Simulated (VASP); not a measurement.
# A VASP study of MnO2 (Pyrolusite) (PBEsol + D3(BJ) + U): structure first, properties next, part 5 of 10

Aim: relax MnO2 (Pyrolusite) with PBEsol + D3(BJ) + U, compute its properties on that cell and hold them against experiment. The start is a cell from a database of measured crystal structures.

VASP 6.6.1, plane waves and PAW; the level of theory is named at each step.

So far, gap on the k-mesh (eV): step 3 (magnetic order: antiferromagnetic within the cell) 0.224.

**6. Magnetic order: antiferromagnetic, q = (1/2, 1/2, 0)**

Level of this step: PBEsol with D3(BJ), DFT+U (Mn d 5 eV), spin-polarised from an antiferromagnetic start; plane waves and PAW (Mn_pv, O) (VASP).

Next, a pattern with opposite moments, which needs a doubled cell; q is given in the reciprocal vectors of the primitive cell.

Input file INCAR:

```
SYSTEM = MnO2
PREC = Accurate
ENCUT = 520
EDIFF = 1E-06
NELM = 100
ISMEAR = 0
SIGMA = 0.05
LREAL = .FALSE.
ALGO = Normal
GGA = PS
IVDW = 12
NBANDS = 68
ISPIN = 2
MAGMOM = 4 -4 4 -4 0 0 0 0 0 0 0 0
LDAU = .TRUE.
LDAUTYPE = 2
LDAUL = 2 -1
LDAUU = 5 0
LDAUJ = 0 0
LDAUPRINT = 1
LASPH = .TRUE.
LMAXMIX = 4
LORBIT = 11
LWAVE = .FALSE.
LCHARG = .FALSE.
KPAR = 8
ISIF = 2
```

Input file POSCAR:

```
MnO2
1.0
    8.7966000000      0.0000000000      0.0000000000
    4.3983000000      4.3983000000      0.0000000000
    0.0000000000      0.0000000000      2.8730000000
Mn O
4 8
Direct
    0.0000000000      0.0000000000      0.0000000000
    0.5000000000      0.0000000000      0.0000000000
    0.0000000000      0.5000000000      0.5000000000
    0.5000000000      0.5000000000      0.5000000000
    0.0000000000      0.3051500000      0.0000000000
    0.5000000000      0.3051500000      0.0000000000
    0.6948500000      0.8051500000      0.5000000000
    0.1948500000      0.8051500000      0.5000000000
    0.0000000000      0.6948500000      0.0000000000
    0.5000000000      0.6948500000      0.0000000000
    0.3051500000      0.1948500000      0.5000000000
    0.8051500000      0.1948500000      0.5000000000
```

Input file KPOINTS:

```
Automatic mesh
0
Gamma
5 5 8
0 0 0
```

The projector-augmented-wave data sets are Mn_pv and O (PBE family, release 64).

The run is started by

```sh
> mpirun -np 8 vasp_std
```

What it wrote:

```text
[... set-up lines as in an earlier step ...]
 entering main loop
       N       E                     dE             d eps       ncg     rms          rms(c)
DAV:   1     0.144116520495E+04    0.14412E+04   -0.53214E+04 12576   0.179E+03
DAV:   2     0.704162221596E+02   -0.13707E+04   -0.12439E+04 12916   0.543E+02
DAV:   3    -0.105629098921E+03   -0.17605E+03   -0.16816E+03 12980   0.204E+02
DAV:   4    -0.112508712641E+03   -0.68796E+01   -0.68360E+01 13296   0.398E+01
DAV:   5    -0.112593144111E+03   -0.84431E-01   -0.84325E-01 13592   0.486E+00    0.637E+01
DAV:   6    -0.911871617709E+02    0.21406E+02   -0.14664E+02 14684   0.106E+02    0.540E+01
DAV:   7    -0.885359515912E+02    0.26512E+01   -0.59675E+01 12688   0.758E+01    0.273E+01
DAV:   8    -0.870596509823E+02    0.14763E+01   -0.68500E+00 12960   0.200E+01    0.121E+01
DAV:   9    -0.870561453832E+02    0.35056E-02   -0.14242E+00 13600   0.164E+01    0.740E+00
DAV:  10    -0.869231949263E+02    0.13295E+00   -0.80882E-01 12848   0.806E+00    0.206E+00
DAV:  11    -0.869272030235E+02   -0.40081E-02   -0.79108E-02 13568   0.244E+00    0.933E-01
DAV:  12    -0.869310404149E+02   -0.38374E-02   -0.11656E-02 13004   0.903E-01    0.627E-01
DAV:  13    -0.869317572590E+02   -0.71684E-03   -0.22833E-03 13388   0.311E-01    0.370E-01
DAV:  14    -0.869321832251E+02   -0.42597E-03   -0.56378E-04 13696   0.148E-01    0.191E-01
DAV:  15    -0.869321485696E+02    0.34655E-04   -0.27339E-04 14864   0.137E-01    0.815E-02
DAV:  16    -0.869321653049E+02   -0.16735E-04   -0.69644E-05 12984   0.808E-02    0.319E-02
DAV:  17    -0.869321673170E+02   -0.20121E-05   -0.14604E-05 13320   0.358E-02    0.117E-02
DAV:  18    -0.869321683128E+02   -0.99581E-06   -0.47927E-06 11416   0.115E-02
   1 F= -.88462449E+02 E0= -.88461814E+02  d E =-.127051E-02  mag=    -0.0000
```

Run time: 74 s. Hardware: 8 MPI ranks of Intel Xeon 6975P-C (Granite Rapids), shared host; peak memory 5.1 GiB.

OUTCAR, selected parts (step 6):

```text
   k-points           NKPTS =     45   k-points in BZ     NKDIM =     45   number of bands    NBANDS=     68

   ENCUT  =  520.0 eV  38.22 Ry    6.18 a.u.  16.36 11.57  5.34*2*pi/ulx,y,z

   NELECT =     100.0000    total number of electrons

atom =   1  type =  1  l = 2

 onsite density matrix

spin component  1

  0.6465 -0.0000  0.1932  0.0000  0.0000
 -0.0000  0.7417  0.0000  0.2230  0.0000
  0.1932  0.0000  0.8454 -0.0000  0.0000
  0.0000  0.2230 -0.0000  0.7417  0.0000
  0.0000  0.0000  0.0000  0.0000  0.9741

spin component  2

  0.2316  0.0000 -0.1089  0.0000 -0.0000
  0.0000  0.2197 -0.0000 -0.1121 -0.0000
 -0.1089 -0.0000  0.1361 -0.0000 -0.0000
  0.0000 -0.1121 -0.0000  0.2197 -0.0000
 -0.0000 -0.0000 -0.0000 -0.0000  0.1082

 occupancies and eigenvectors

  o =  0.0650  v =  0.0000  0.0000  0.0000  0.0000  0.0000 -0.5470 -0.0000 -0.8372  0.0000 -0.0000      0.0000  0.0000  0.0000  0.0000  0.0000  0.0000  0.0000  0.0000  0.0000  0.0000
  o =  0.1077  v =  0.0000  0.0000  0.0000  0.0000  0.0000  0.0000 -0.7071 -0.0000 -0.7071  0.0000      0.0000  0.0000  0.0000  0.0000  0.0000  0.0000  0.0000  0.0000  0.0000  0.0000
  o =  0.1082  v =  0.0000  0.0000  0.0000  0.0000  0.0000 -0.0000  0.0000 -0.0000  0.0000  1.0000      0.0000  0.0000  0.0000  0.0000  0.0000  0.0000  0.0000  0.0000  0.0000  0.0000
  o =  0.3028  v =  0.0000  0.0000  0.0000  0.0000  0.0000 -0.8372 -0.0000  0.5470 -0.0000 -0.0000      0.0000  0.0000  0.0000  0.0000  0.0000  0.0000  0.0000  0.0000  0.0000  0.0000
  o =  0.3318  v =  0.0000  0.0000  0.0000  0.0000  0.0000  0.0000  0.7071 -0.0000 -0.7071 -0.0000      0.0000  0.0000  0.0000  0.0000  0.0000  0.0000  0.0000  0.0000  0.0000  0.0000
  o =  0.5186  v =  0.0000  0.7071  0.0000 -0.7071 -0.0000  0.0000  0.0000  0.0000  0.0000  0.0000      0.0000  0.0000  0.0000  0.0000  0.0000  0.0000  0.0000  0.0000  0.0000  0.0000
  o =  0.5286  v = -0.8537  0.0000  0.5208  0.0000  0.0000  0.0000  0.0000  0.0000  0.0000  0.0000      0.0000  0.0000  0.0000  0.0000  0.0000  0.0000  0.0000  0.0000  0.0000  0.0000
  o =  0.9632  v =  0.5208  0.0000  0.8537  0.0000  0.0000  0.0000  0.0000  0.0000  0.0000  0.0000      0.0000  0.0000  0.0000  0.0000  0.0000  0.0000  0.0000  0.0000  0.0000  0.0000
  o =  0.9647  v =  0.0000 -0.7071  0.0000 -0.7071  0.0000  0.0000  0.0000  0.0000  0.0000  0.0000      0.0000  0.0000  0.0000  0.0000  0.0000  0.0000  0.0000  0.0000  0.0000  0.0000
  o =  0.9741  v =  0.0000 -0.0000  0.0000  0.0000 -1.0000  0.0000  0.0000  0.0000  0.0000  0.0000      0.0000  0.0000  0.0000  0.0000  0.0000  0.0000  0.0000  0.0000  0.0000  0.0000

atom =   2  type =  1  l = 2

 onsite density matrix

spin component  1

  0.2316 -0.0000 -0.1089  0.0000  0.0000
 -0.0000  0.2197 -0.0000 -0.1121 -0.0000
 -0.1089 -0.0000  0.1361 -0.0000 -0.0000
  0.0000 -0.1121 -0.0000  0.2197 -0.0000
  0.0000 -0.0000 -0.0000 -0.0000  0.1082

spin component  2

  0.6465  0.0000  0.1932 -0.0000  0.0000
  0.0000  0.7417  0.0000  0.2230  0.0000
  0.1932  0.0000  0.8454 -0.0000  0.0000
 -0.0000  0.2230 -0.0000  0.7417  0.0000
  0.0000  0.0000  0.0000  0.0000  0.9741

 occupancies and eigenvectors

  o =  0.0650  v =  0.5470  0.0000  0.8372 -0.0000  0.0000  0.0000  0.0000  0.0000  0.0000  0.0000      0.0000  0.0000  0.0000  0.0000  0.0000  0.0000  0.0000  0.0000  0.0000  0.0000
  o =  0.1077  v =  0.0000 -0.7071 -0.0000 -0.7071  0.0000  0.0000  0.0000  0.0000  0.0000  0.0000      0.0000  0.0000  0.0000  0.0000  0.0000  0.0000  0.0000  0.0000  0.0000  0.0000
  o =  0.1082  v =  0.0000 -0.0000  0.0000 -0.0000 -1.0000  0.0000  0.0000  0.0000  0.0000  0.0000      0.0000  0.0000  0.0000  0.0000  0.0000  0.0000  0.0000  0.0000  0.0000  0.0000
  o =  0.3028  v = -0.8372 -0.0000  0.5470 -0.0000 -0.0000  0.0000  0.0000  0.0000  0.0000  0.0000      0.0000  0.0000  0.0000  0.0000  0.0000  0.0000  0.0000  0.0000  0.0000  0.0000
[...]
o =  0.3074  v = -0.8343 -0.0000 -0.5513  0.0000 -0.0000  0.0000  0.0000  0.0000  0.0000  0.0000      0.0000  0.0000  0.0000  0.0000  0.0000  0.0000  0.0000  0.0000  0.0000  0.0000
  o =  0.3348  v =  0.0000 -0.7071 -0.0000 -0.7071  0.0000  0.0000  0.0000  0.0000  0.0000  0.0000      0.0000  0.0000  0.0000  0.0000  0.0000  0.0000  0.0000  0.0000  0.0000  0.0000
  o =  0.5143  v =  0.0000  0.0000  0.0000  0.0000  0.0000 -0.8580  0.0000 -0.5137  0.0000 -0.0000      0.0000  0.0000  0.0000  0.0000  0.0000  0.0000  0.0000  0.0000  0.0000  0.0000
  o =  0.5215  v =  0.0000  0.0000  0.0000  0.0000  0.0000  0.0000 -0.7071 -0.0000 -0.7071  0.0000      0.0000  0.0000  0.0000  0.0000  0.0000  0.0000  0.0000  0.0000  0.0000  0.0000
  o =  0.9570  v =  0.0000  0.0000  0.0000  0.0000  0.0000 -0.5137  0.0000  0.8580 -0.0000  0.0000      0.0000  0.0000  0.0000  0.0000  0.0000  0.0000  0.0000  0.0000  0.0000  0.0000
  o =  0.9712  v =  0.0000  0.0000  0.0000  0.0000  0.0000  0.0000  0.0000 -0.0000  0.0000  1.0000      0.0000  0.0000  0.0000  0.0000  0.0000  0.0000  0.0000  0.0000  0.0000  0.0000
  o =  0.9726  v =  0.0000  0.0000  0.0000  0.0000  0.0000  0.0000  0.7071 -0.0000 -0.7071 -0.0000      0.0000  0.0000  0.0000  0.0000  0.0000  0.0000  0.0000  0.0000  0.0000  0.0000

 E-fermi :   4.9868

 spin component 1
 k-point     1 :       0.0000    0.0000    0.0000
  band No.  band energies     occupation
    ...
     46       3.7557      1.00000
     47       4.3810      1.00000
     48       4.3894      1.00000
     49       4.4195      1.00000
     50       4.8592      0.99985
     51       5.0632      0.01534
     52       6.5176      0.00000
     53       6.5995      0.00000
     54       6.9949      0.00000
     55       7.3989      0.00000
    ...

 k-point     2 :       0.2000    0.0000    0.0000
  band No.  band energies     occupation
    ...
     46       3.7695      1.00000
     47       3.8742      1.00000
     48       4.4190      1.00000
     49       4.4284      1.00000
     50       4.9651      0.73072
     51       5.3759      0.00000
     52       6.8426      0.00000
     53       6.8525      0.00000
     54       7.0052      0.00000
     55       7.3990      0.00000
    ...

 Edisp (eV)   -1.53028

  Total       0.26024     0.26024     3.04082     0.57114     0.00000     0.00000
  in kB       3.75098     3.75098    43.82945     8.23227     0.00000     0.00000
  external pressure =       17.11 kB  Pullay stress =        0.00 kB

 POSITION                                       TOTAL-FORCE (eV/Angst)
 -----------------------------------------------------------------------------------
      0.00000      0.00000      0.00000        -0.000000      0.000000     -0.000000
      4.39830      0.00000      0.00000        -0.000000      0.000000     -0.000000
      2.19915      2.19915      1.43650        -0.000000      0.000000     -0.000000
      6.59745      2.19915      1.43650        -0.000000      0.000000     -0.000000
      1.34214      1.34214      0.00000         0.003815      0.003815     -0.000000
      5.74044      1.34214      0.00000         0.003815      0.003815      0.000000
      9.65361      3.54129      1.43650         0.072517     -0.072517     -0.000000
      5.25531      3.54129      1.43650         0.072517     -0.072517     -0.000000
      3.05616      3.05616      0.00000        -0.003815     -0.003815     -0.000000
      7.45446      3.05616      0.00000        -0.003815     -0.003815     -0.000000
      3.54129      0.85701      1.43650        -0.072517      0.072517      0.000000
      7.93959      0.85701      1.43650        -0.072517      0.072517      0.000000
 -----------------------------------------------------------------------------------
    total drift:                               -0.000000     -0.000000      0.000000

  FREE ENERGIE OF THE ION-ELECTRON SYSTEM (eV)
  ---------------------------------------------------
  free  energy   TOTEN  =       -88.4624492249 eV

  energy  without entropy=      -88.4611787125  energy(sigma->0) =      -88.46181397

 magnetization (x)
# of ion       s       p       d       tot
------------------------------------------
    1        0.017   0.033   3.031   3.081
    2       -0.017  -0.033  -3.031  -3.081
    3        0.016   0.028   3.004   3.049
    4       -0.016  -0.028  -3.004  -3.049
    5       -0.003  -0.054   0.000  -0.058
    6        0.003   0.054   0.000   0.058
    7        0.000   0.020   0.000   0.020
    8       -0.000  -0.020   0.000  -0.020
    9       -0.003  -0.054   0.000  -0.058
   10        0.003   0.054   0.000   0.058
   11        0.000   0.020   0.000   0.020
   12       -0.000  -0.020   0.000  -0.020
--------------------------------------------------
tot          0.000   0.000   0.000   0.000

[... 2 parts as in an earlier step ...]

[... 13 further parts left out ...]
```

The gap is under twice the smearing width, so the edge states are partly filled and the run can't tell a small gap from a semimetal.

Numbers from this step:

```
SCF cycles                     : 18
irreducible k-points           : 45
free energy (TOTEN)            : -88.4624 eV
energy at zero smearing        : -88.4618 eV
Fermi energy                   : 4.987 eV
pressure                       : 1.711 GPa
valence top at k               : 0.2, 0.2, 0
conduction bottom at k         : 0.4, 0.4, 0.5
gap on the k-mesh              : 0.02780 eV
least direct gap on the k-mesh : 0.2040 eV
```

Spin moment in the PAW sphere by atom:

```csv
atom,spin moment in the PAW sphere (μB)
Mn1,3.08
Mn2,-3.08
Mn3,3.05
Mn4,-3.05
O5,-0.06
O6,0.06
O7,0.02
O8,-0.02
O9,-0.06
O10,0.06
O11,0.02
O12,-0.02
```

Force by atom:

```csv
atom,x (eV/Å),y (eV/Å),z (eV/Å),size
Mn1,0.000,0.000,0.000,0.000
Mn2,0.000,0.000,0.000,0.000
Mn3,0.000,0.000,0.000,0.000
Mn4,0.000,0.000,0.000,0.000
O5,0.004,0.004,0.000,0.005
O6,0.004,0.004,0.000,0.005
O7,0.073,-0.073,0.000,0.103
O8,0.073,-0.073,0.000,0.103
O9,-0.004,-0.004,0.000,0.005
O10,-0.004,-0.004,0.000,0.005
O11,-0.073,0.073,0.000,0.103
O12,-0.073,0.073,0.000,0.103
```

The energy lies -2.3 meV an atom from the first pattern. The run ends antiferromagnetic with a largest moment of 3.08 μB, and the mesh shows a gap of 0.03 eV.

**7. The orders side by side**

This step: collinear orders at PBEsol, DFT+U (Mn d 5 eV); plane waves and PAW (VASP 6.6.1).

Derived from the runs above.

Patterns, by row:

```csv
start,atoms,energy less that of the first (meV/atom),largest site moment (μB),end state
ferromagnetic,6,0,3.13,ferromagnetic
antiferromagnetic within the cell,6,-4.1,3.03,antiferromagnetic
"antiferromagnetic, q = (0, 0, 1/2)",12,-1.3,3.02,antiferromagnetic
"antiferromagnetic, q = (1/2, 1/2, 1/2)",12,-1.2,3.02,antiferromagnetic
"antiferromagnetic, q = (1/2, 1/2, 0)",12,-2.3,3.08,antiferromagnetic
```

The session goes on in the lowest magnetic state found: antiferromagnetic. The next one lies 1.8 meV an atom higher. Differences this small don't decide the order on unrelaxed cells.

(Continued in part 6 of 10.)

[Lines on the potential files, build, host, timing and source positions are cut from VASP's logs without a mark.]

[Logs are printed without paths, hosts, clocks, repeated set-up lines and the standing remarks that a program may print on its own settings, such as how far it seeks lower states.]

[Hosts, paths, dates, database ids (printed as entryN), source tags and the programs' standing remarks are cut or masked in the printed files.]

[A measured line is paired with the nearest computed mode of its activity, which favours agreement.]

[In band tables of VASP the shares of atoms and orbitals are scaled to a sum of 1 inside the atoms' spheres.]
